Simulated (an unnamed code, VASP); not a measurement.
## PtSe2 in two plane-wave programs

Aim: how closely do two programs agree when they are given the same cell, functional and k mesh? The cell is taken from a series of runs on this material, whose earlier steps may have relaxed, scaled, displaced or heated it; both programs get it as it stands.

Calculated with the unnamed code; plane waves, with VASP 6.6.1 beside it; PBE.

## Step 1: The starting structure

The cell holds 3 atoms: 1 Pt and 2 Se. Its edges and angles: a = 3.636 Å, b = 3.636 Å, c = 29.927 Å, α = 90.0°, β = 90.0°, γ = 120.0°. Vacuum lies along c.

## Step 2: unnamed code: zone-centre phonons, PBE, pair 1

The unnamed code runs on its PAW soft_1 files.

Second derivatives magnify differences that forces hide, and they need a tight electronic threshold.

The input, input.yaml:

```yaml
crystal:
  lattice:
    - [3.6357108129, 0.0, 0.0]
    - [-1.8178554064, 3.1486179248, 0.0]
    - [0.0, 0.0, 29.9272]
  atoms:
    - { symbol: Pt, position: [0.0, 0.0, 0.3341441899] }
    - { symbol: Se, position: [0.3333333333, 0.6666666667, 0.3799938873] }
    - { symbol: Se, position: [0.6666666667, 0.3333333333, 0.2882944925] }
  periodic: [true, true, false]
kpoints:
  mp_grid: { grid: [9, 9, 1] }
hamiltonian:
  xc: pbe
  pseudopotentials: { kind: paw, paw: { folder: soft_1 } }
scf:
  occupations: { method: fixed }
output:
  eigenvalues: true
phonons:
  method: dfpt
```

On the command line:

```sh
$ dft run input.yaml --threads 4 --pin off --max-ram 16384MiB --backend cpu --events-out ev --progress --plain --runs-dir out
```

Numbers of over 12 decimals in the logs are rounded to 6 here.

Log:

```text
Warning: crystal.symmetry: narrowed to the stabiliser of the run's FFT grids — unitary ops 12 → 6. A phonons.method: dfpt run fills in the rows of the dynamical matrix that it does not solve by its symmetry operations, which is exact only for operations that map its FFT grids onto themselves: filled in by any other, the frequencies could depend on the order in which like atoms are typed, or, by more than the grids' own error, on where the crystal sits among the grids' points. Excluded: 6 operations. The run can therefore solve more perturbations, solve them on more k-points, or both, and cost more. [rest of the remark cut]
Engine: dft, aarch64-unknown-linux-gnu
Pseudopotentials: kind: paw
Pseudopotential: Pt, paw, valence charge 18, recommended cutoff 420 eV (normal), soft_1/Pt.paw
Pseudopotential: Se, paw, valence charge 16, recommended cutoff 420 eV (normal), soft_1/Se.paw
Functional definition: PBE
  parameter kappa = 0.804
  parameter beta = 0.066725
  exchange = pbe_x(kappa = kappa, mu = beta*pi^2/3)
  correlation = pbe_c(beta = beta)
Crystal: 3 atoms, lattice volume = 342.591 Å³
Basis set: ecut = 420 eV, 6629 PW (Γ), exchange–correlation on 50×50×432 points (8 copies of the dense FFT grid, shifted against one another)
Bands: 30, of which v1, the nominal top of the filled ones, is band 25 counted from 1 (24 counted from 0)
Symmetry: 12 space group operations
k-points: 25 of 81 (irreducible under 2 space group operations, time reversal used)
Non-local potential: Pt, projectors of the file, l = 0: 3, l = 1: 2, l = 2: 2, l = 3: 1
Non-local potential: Se, projectors of the file, l = 0: 2, l = 1: 2, l = 2: 3, l = 3: 1
PAW form: soft (Blöchl's): semilocal exchange-correlation on the pseudo side does not see the compensation charge
PAW one-centre angular grid: Pt, 590 points (default); XC on 64 Gauss nodes
PAW one-centre angular grid: Se, 590 points (default); XC on 64 Gauss nodes
Initial density: superposition of atomic densities (neutral atoms: chi_scale 0, normalization atom)
Initial wavefunctions: pseudopotential atomic-orbital guess
Functional: x = pbe(κ = 0.804, μ = 0.219515), c = pbe(β = 0.066725)
SCF iter   1: F=—  HF=-23464.810060 eV  |F-HF|=—  |Δ(HF+E_count)|=         —  Δρ=3.44e-2  dr2=4.35e0  ethr=3.10e-3  ⟨swp⟩=6.3  Hψ=3123  notcnv=0  defer=74
preconditioner: auto → Resta (q_TF=auto, 1.980 Å⁻¹)  ε∞=2.0  [insulator: Δε(μ)=1.630 eV  Ē_g=9.401 eV  n_scr=18 (ndim 8)  ℏωp=9.4 eV  f_vac=0.782  ε∞_Penn≈2.0  vacuum switching on, ρ_ref=6.4e-3 e/Å³]
SCF iter   2: F=—  HF=-23464.592746 eV  |F-HF|=—  |Δ(HF+E_count)|=   2.17e-1  Δρ=2.07e-2  dr2=3.08e0  ethr=3.10e-3  ⟨swp⟩=4.3  Hψ=2053  notcnv=0  defer=75
SCF iter   3: F=—  HF=-23464.021783 eV  |F-HF|=—  |Δ(HF+E_count)|=   5.71e-1  Δρ=8.38e-3  dr2=9.31e-2  ethr=3.10e-3  ⟨swp⟩=3.1  Hψ=1500  notcnv=0  defer=75
SCF iter   4: F=—  HF=-23464.006413 eV  |F-HF|=—  |Δ(HF+E_count)|=   1.54e-2  Δρ=7.74e-4  dr2=8.62e-4  ethr=1.86e-4  ⟨swp⟩=3.1  Hψ=1434  notcnv=0  defer=75
SCF iter   5: F=—  HF=-23464.006442 eV  |F-HF|=—  |Δ(HF+E_count)|=   2.87e-5  Δρ=2.21e-4  dr2=1.36e-4  ethr=1.72e-6  ⟨swp⟩=3.6  Hψ=1698  notcnv=0  defer=75
SCF iter   6: F=—  HF=-23464.006498 eV  |F-HF|=—  |Δ(HF+E_count)|=   5.59e-5  Δρ=7.51e-5  dr2=2.32e-5  ethr=2.72e-7  ⟨swp⟩=4.0  Hψ=1877  notcnv=0  defer=75
SCF iter   7: F=—  HF=-23464.006499 eV  |F-HF|=—  |Δ(HF+E_count)|=   1.40e-6  Δρ=1.98e-5  dr2=1.65e-6  ethr=4.63e-8  ⟨swp⟩=3.9  Hψ=1664  notcnv=0  defer=75
SCF iter   8: F=—  HF=-23464.006594 eV  |F-HF|=—  |Δ(HF+E_count)|=   9.50e-5  Δρ=4.60e-6  dr2=6.27e-8  ethr=3.29e-9  ⟨swp⟩=3.8  Hψ=1808  notcnv=0  defer=75
SCF iter   9: F=—  HF=-23464.006594 eV  |F-HF|=—  |Δ(HF+E_count)|=   1.33e-7  Δρ=2.44e-6  dr2=2.64e-8  ethr=1.25e-10  ⟨swp⟩=3.1  Hψ=1564  notcnv=0  defer=75
SCF iter  10: F=—  HF=-23464.006594 eV  |F-HF|=—  |Δ(HF+E_count)|=   2.35e-9  Δρ=5.27e-7  dr2=9.26e-10  ethr=5.27e-11  ⟨swp⟩=2.9  Hψ=1168  notcnv=0  defer=75
SCF iter  11: F=-23464.006594 eV  HF=-23464.006594 eV  |F-HF|=8.00e-11  |Δ(HF+E_count)|=  7.02e-10  Δρ=9.66e-8  dr2=7.38e-11  ethr=1.00e-12  ⟨swp⟩=27.6  Hψ=7685  notcnv=0
SCF 1 converged in 11 iterations: F = -23464.006594 eV  dr2 = 7.38e-11
  greatest PAW one-centre occupation: 1.000 electrons in one spin orbital (limit 2), on the Pt atom at site 0 (counted from 0), in its partial waves of l = 0
DFPT response loops at Γ: preconditioner auto → none (the input reference at scf.mixing.eps_inf says where Resta's filter doesn't serve); β = 0.50; Broyden in place of MSR1
SCF converged after 11 iterations
Free energy (F): -23464.006594 eV
Harris-Foulkes:  -23464.006594 eV  (|F-HF|=8.00e-11)
Internal energy: -23464.006594 eV  (E = F + TS)
E sigma→0 (E₀):  -23464.006594 eV
Fermi energy:    -5.466906 eV
--- Per-component energies (eV) ---
  E_band       = -1845.907708
  E_kinetic    = 817.437496
  E_local      = -127724.662700  (includes V_loc(G=0)·N_el)
  E_nonlocal   = -504.500509
  E_hartree    = 63356.431639
  E_xc         = -402.523712
  E_vxc        = -452.106443  (∫ρ·V_xc dr)
  E_paw        = -13744.445396  (= ΣΔE_a)
  E_vpaw       = -694.937933  (= ΣTr[D̂ρ^β])
  E_aug_tail   = 0.000396  (compensation charges beyond the density's cutoff)
  E_ewald      = 54738.256192
  E_smearing   = -0.000000  (= −TS)
  E_closure    = 0.000000  (closes the sum)
  Σ components = -23464.006594   (vs F -23464.006594, Δ=0.00e0)
--- Band table (eV; the first three rows and the last of 25) ---
  k-point 0: bands = [... 21 lower, -7.0635, -6.4501, -5.4676, -5.4676, -2.5861, -2.5861, -1.0840 (-1.0841°), -0.4111, ... 1 higher]
  k-point 1: bands = [... 21 lower, -7.4001, -6.2256, -5.6482, -5.4669, -3.4025, -2.7769, -0.6717 (-0.6721°), -0.2222, ... 1 higher]
  k-point 2: bands = [... 21 lower, -7.8694, -6.0838, -5.9665, -5.6829, -4.2226, -3.0080, 0.0473 (0.0465°), 0.2060, ... 1 higher]
  k-point 24: bands = [... 21 lower, -7.7161, -7.3736, -6.8823, -5.9025, -4.2004, -3.3094, 0.5161 (0.5162°), 1.0297, ... 1 higher]
  ° read free of the cell's end (the report's vacuum.weakly_bound_levels)
--- Phonons (Γ-DFPT): 6 representative perturbations + reference, on 25 of 81 k-points (Σ response iterations 26) ---
  ASR residual: 2.359e-4 → 0.000e0 eV/Å²; symmetrization residual: 5.456e-5 eV/Å²
  The last average, over the group as it would stand without the narrowing to the FFT grids, took up to 1.290e-6 eV/Å² of the zone centre's force constants
  ASR residual per site (eV/Å²): 2.36e-4 9.71e-5 9.46e-5
  Γ frequencies (cm⁻¹): 0.00 0.00 0.00 172.66 172.66 202.56 224.87 227.17 227.17
  non-analytic LO–TO correction: not included (Born effective charges unavailable; polar crystals: no LO–TO splitting at Γ)
```

The job ended after 48 s (4 threads of Arm Neoverse V2, shared host; peak memory 1.3 GiB).

In the SCF lines HF is the Harris–Foulkes energy and dr2 the Hartree energy of the density residual, in eV; the loop may stop once dr2 is under the threshold and the program's other checks hold. Hψ counts applications of the Hamiltonian.

(Part 1 of 3 ends here.)

[Lines on the potential files, build, host, timing and source positions are cut from VASP's logs without a mark.]

[Logs are printed without paths, hosts, clocks, repeated set-up lines and the standing remarks that a program may print on its own settings, such as how far it seeks lower states.]

[Hosts, paths, dates, database ids (printed as entryN), source tags and the programs' standing remarks are cut or masked in the printed files.]

[VASP runs that did not converge can be left out without a line of their own.]
